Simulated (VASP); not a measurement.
FeSi2 (Linzhiite), 3 atoms in the cell. The typed cell holds 3 atoms: a = 2.684 Å, b = 2.684 Å, c = 5.128 Å, α = 90.00°, β = 90.00°, γ = 90.00°.  The cell isn't the ideal one: atoms moved at random, drawn with an rms of 0.05 Å.

| Item | Value |
| --- | --- |
| Program | VASP 6.6.1 |
| Task | single point |
| Functional | PBEsol |
| Potentials or basis | VASP PAW PBE potentials, release 64 (Fe, Si) |
| Cutoff | 520 eV |
| k mesh | 10 × 10 × 5 |
| Occupations | fermi-dirac, width 0.05 eV |
| Spin | collinear spin, ferromagnetic start |
| Starting moments | [3.0, 0.0, 0.0] μB |
| Ladder | free |
| Further INCAR settings | ALGO = Normal; EDIFF = 1e-07; NBANDS = 19 |

Potentials or basis: VASP PAW PBE potentials, release 64 (Fe, Si).

Launch:

```console
$ cat potpaw_PBE.64/Fe/POTCAR potpaw_PBE.64/Si/POTCAR > POTCAR
$ mpirun -np 1 vasp_std > vasp.out
```

Hardware: 1 thread of Intel(R) Xeon(R) 6975P-C (Granite Rapids), on a shared host.

Question: Estimate the wall time of this run.

Answer: It took 3 min on 1 thread of Intel(R) Xeon(R) 6975P-C (Granite Rapids), with other jobs on the host, peak memory 0.36 GiB. Counts: scf iterations 22, k points 252.
